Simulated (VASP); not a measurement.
Output of a VASP run:

File OSZICAR:
```
       N       E                     dE             d eps       ncg     rms          rms(c)
DAV:   1     0.131740672475E+03    0.13174E+03   -0.96059E+03  2496   0.142E+03
DAV:   2    -0.158764875044E+02   -0.14762E+03   -0.14018E+03  2884   0.374E+02
DAV:   3    -0.226453804902E+02   -0.67689E+01   -0.66806E+01  3468   0.768E+01
DAV:   4    -0.228879749529E+02   -0.24259E+00   -0.24249E+00  3304   0.135E+01
DAV:   5    -0.228929898735E+02   -0.50149E-02   -0.50145E-02  3484   0.168E+00    0.241E+01
DAV:   6    -0.195387257867E+02    0.33543E+01   -0.16722E+01  3008   0.340E+01    0.100E+01
DAV:   7    -0.195049732052E+02    0.33753E-01   -0.10402E+00  3360   0.835E+00    0.691E+00
DAV:   8    -0.194969523982E+02    0.80208E-02   -0.17061E-01  2932   0.398E+00    0.104E+00
DAV:   9    -0.194911351596E+02    0.58172E-02   -0.44948E-02  3184   0.141E+00    0.404E-01
DAV:  10    -0.194911305640E+02    0.45956E-05   -0.33521E-03  2904   0.696E-01    0.213E-01
DAV:  11    -0.194911166924E+02    0.13872E-04   -0.23002E-04  2848   0.188E-01    0.376E-02
DAV:  12    -0.194911134681E+02    0.32243E-05   -0.47931E-06  3456   0.246E-02    0.621E-03
DAV:  13    -0.194911136910E+02   -0.22291E-06   -0.27956E-07  2500   0.595E-03    0.131E-03
DAV:  14    -0.194911135881E+02    0.10288E-06   -0.51430E-08  1692   0.238E-03    0.406E-04
DAV:  15    -0.194911135825E+02    0.56671E-08   -0.61153E-09  1448   0.103E-03
   1 F= -.19491114E+02 E0= -.19490792E+02  d E =-.963352E-03
```

### OUTCAR
```
------------------------ aborting loop because EDIFF is reached ----------------------------------------
  FORCE on cell =-STRESS in cart. coord.  units (eV):
  Direction    XX          YY          ZZ          XY          YZ          ZX
  --------------------------------------------------------------------------------------
  Total        2.4583986      2.4583986      2.4583986      0.0000000      0.0000000      0.0000000
  in kB      170.7522958    170.7522958    170.7522958      0.0000000      0.0000000      0.0000000
  external PRESSURE =     170.7522958 kB  Pullay stress =       0.0000000 kB
  volume of cell :       23.07
      direct lattice vectors                 reciprocal lattice vectors
     0.000000000  2.259377403  2.259377403    -0.221299903  0.221299903  0.221299903
     2.259377403  0.000000000  2.259377403     0.221299903 -0.221299903  0.221299903
     2.259377403  2.259377403  0.000000000     0.221299903  0.221299903 -0.221299903
  FREE ENERGIE OF THE ION-ELECTRON SYSTEM (eV)
  ---------------------------------------------------
  free  energy   TOTEN  =       -19.4911135825 eV

  energy  without entropy=      -19.4901502302  energy(sigma->0) =      -19.49079247
```
(Selected blocks of OUTCAR.)

**POSCAR**
```
ZrN
1
    0.0000000000     2.2593774032     2.2593774032
    2.2593774032     0.0000000000     2.2593774032
    2.2593774032     2.2593774032     0.0000000000
Zr N
1 1
Direct
  0.0000000000   0.0000000000   0.0000000000
  0.5000000000   0.5000000000   0.5000000000
```

Task: Reconstruct the remaining input files.

Result: One answer among several that fit: the input of the run itself, revPBE GGA, plane waves, VASP's PBE PAW potentials (set 64).

**INCAR**
```
SYSTEM = ZrN
PREC = Accurate; ENCUT = 520; LREAL = .FALSE.
LASPH = .TRUE.
EDIFF = 1E-7; NELM = 100; ALGO = Normal
LMAXMIX = 4
ISMEAR = 1; SIGMA = 0.1
GGA = RE
ISIF = 2
LWAVE = .FALSE.; LCHARG = .FALSE.
```

File KPOINTS:
```
Automatic mesh
0
Gamma
14 14 14
0 0 0
```

POTCAR, in this order: Zr_sv N (PBE.64 set). Program: vasp_std.

The compound is ZrN in the rock salt structure. This cell is one point of a volume scan, at 0.94 of the reference volume. The electron count is odd and the run is not spin-polarised, which forces a metal.
